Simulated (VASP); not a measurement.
VASP runs on LaTl3 (space group Pm-3m) share one base input (LDA (Ceperley-Alder, Perdew-Zunger), plane waves, VASP's LDA PAW potentials (set 64)) and change the settings named in each case.

POSCAR:
```
LaTl3
9.837650
  0.5000000000   0.0000000000   0.0000000000
  0.0000000000   0.5000000000   0.0000000000
  0.0000000000   0.0000000000   0.5000000000
La Tl
1 3
Cart
  0.0000000000   0.0000000000   0.0000000000
  0.0000000000   0.2500000000   0.2500000000
  0.2500000000   0.0000000000   0.2500000000
  0.2500000000   0.2500000000   0.0000000000
```

INCAR:
```
SYSTEM  =  LaTl3
PREC  =  Accurate; ENCUT  =  300; LREAL  =  .FALSE.
LASPH  =  .TRUE.
EDIFF  =  1E-6; NELM  =  100; ALGO  =  Normal
LMAXMIX  =  6
ISMEAR  =  -1; SIGMA  =  0.136
ISIF  =  2
LWAVE  =  .FALSE.; LCHARG  =  .FALSE.
```

File KPOINTS:
```
Automatic mesh
0
Gamma
9 9 9
```

POTCAR, in this order: La Tl_d (LDA.64 set). Program: vasp_std.

```json
[
 {"change": "base run", "E(σ→0) (eV/atom)": "-3.9774", "pressure (GPa)": "-5.37", "−TS (eV)": "-0.1563"},
 {"change": "GGA = PS, POTCAR La Tl_d (PBE.64 set)", "E(σ→0) (eV/atom)": "-3.6914", "pressure (GPa)": "-3.76", "−TS (eV)": "-0.1513"},
 {"change": "GGA_COMPAT = .FALSE., LNONCOLLINEAR = .TRUE., LSORBIT = .TRUE., MAGMOM = 0.0 0.0 0.0 0.0 0.0 0.0 0.0 0.0 0.0 0.0 0.0 0.0, program vasp_ncl", "E(σ→0) (eV/atom)": "-4.3087", "pressure (GPa)": "[?]", "−TS (eV)": "[?]"},
 {"change": "KPOINTS 6×6×6 Γ-centred mesh", "E(σ→0) (eV/atom)": "-3.9913", "pressure (GPa)": "[?]", "−TS (eV)": "[?]"}
]
```

What belongs in the gaps?

- KPOINTS 6×6×6 Γ-centred mesh, pressure (GPa): -5.44
- KPOINTS 6×6×6 Γ-centred mesh, −TS (eV): -0.1243
- GGA_COMPAT = .FALSE., LNONCOLLINEAR = .TRUE., LSORBIT = .TRUE., MAGMOM = 0.0 0.0 0.0 0.0 0.0 0.0 0.0 0.0 0.0 0.0 0.0 0.0, program vasp_ncl, pressure (GPa): -5.71
- GGA_COMPAT = .FALSE., LNONCOLLINEAR = .TRUE., LSORBIT = .TRUE., MAGMOM = 0.0 0.0 0.0 0.0 0.0 0.0 0.0 0.0 0.0 0.0 0.0 0.0, program vasp_ncl, −TS (eV): -0.1568

Energies of different potentials or functionals have different zeros.  Unless said otherwise, spin-orbit coupling is left out, though it shifts the bands of the heavy elements here. At 300 eV the pressure can carry a Pulay error.

Left out are runs that ran out of time, are held back, or changed the cell or the kind of run, fixed moments of cells without a moment, rows past the twelfth, gaps on odd meshes, pressures of charged cells and columns that move by less than the noise.

The structure comes from a computed database's LaTl3 entry (Pm-3m); how it stands against other phases isn't given here. The cell was not relaxed at this level, its lattice was scaled by up to 2.5 %.
